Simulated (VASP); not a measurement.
VASP runs on NaBi (space group P4/mmm) share one base input (PBE GGA, plane waves, VASP's PBE PAW potentials (set 64)) and change the settings named in each case.

**KPOINTS**
```
K-points
0
Gamma
10 10 7
```

File POSCAR:
```
NaBi
1
    3.4052000000     0.0000000000     0.0000000000
    0.0000000000     3.4052000000     0.0000000000
    0.0000000000     0.0000000000     4.8671400000
Na Bi
1 1
Direct
  0.5000000000   0.5000000000   0.5000000000
  0.0000000000   0.0000000000   0.0000000000
```

### INCAR
```
LCHARG = .FALSE.
ISMEAR = 1   # Methfessel-Paxton
ENCUT = 400   # plane-wave cut-off (eV)
LASPH = .TRUE.
PREC = Accurate
LMAXMIX = 4   # l cut-off of mixed one-centre charges
SYSTEM = NaBi
LREAL = .FALSE.
EDIFF = 1E-6   # SCF stop (eV)
GGA = PE
SIGMA = 0.1   # width (eV)
ISIF = 2   # forces and stress, cell fixed
LWAVE = .FALSE.
NELM = 100   # most electronic steps
ALGO = Normal
```

POTCAR, in this order: Na_pv Bi_d (PBE.64 set). Program: vasp_std.

| change | E(σ→0) (eV/atom) | pressure (GPa) | −TS (eV) |
|---|---|---|---|
| base run | -2.9053 | 0.96 | 0.0001 |
| SIGMA = 0.05 | -2.9053 | 0.96 | 0.0000 |
| SIGMA = 0.3 | -2.9054 | 0.94 | -0.0004 |
| SIGMA = 0.02 | -2.9052 | 0.96 | -0.0001 |
| ISMEAR = 0 | -2.9053 | 0.95 | -0.0043 |
| ISMEAR = 2 | -2.9053 | 0.96 | 0.0003 |
| ISMEAR = -1, SIGMA = 0.05 | -2.9053 | 0.95 | -0.0071 |
| ISMEAR = -5, SIGMA removed | ___ | ___ | 0.0000 |
| ISMEAR = -4, SIGMA removed | -2.8618 | 1.23 | 0.0000 |

Task: Complete the blanks.

Result: 
- ISMEAR = -5, SIGMA removed, E(σ→0) (eV/atom): -2.9111
- ISMEAR = -5, SIGMA removed, pressure (GPa): 0.88

Unless said otherwise, spin-orbit coupling is left out, though it shifts the bands of the heavy elements here.

Left out are runs that ran out of time, are held back, or changed the cell or the kind of run, fixed moments of cells without a moment, rows past the twelfth, gaps on odd meshes, pressures of charged cells and columns that move by less than the noise.

The structure comes from a computed database's NaBi entry (P4/mmm); how it stands against other phases isn't given here. The cell was not relaxed at this level. All rows use the one 10×10×7 mesh: the gaps in energy and pressure between the tetrahedron runs (ISMEAR = -5 and -4) and the smeared ones are mostly k-mesh errors, which shrink on denser meshes, and not a property of NaBi.
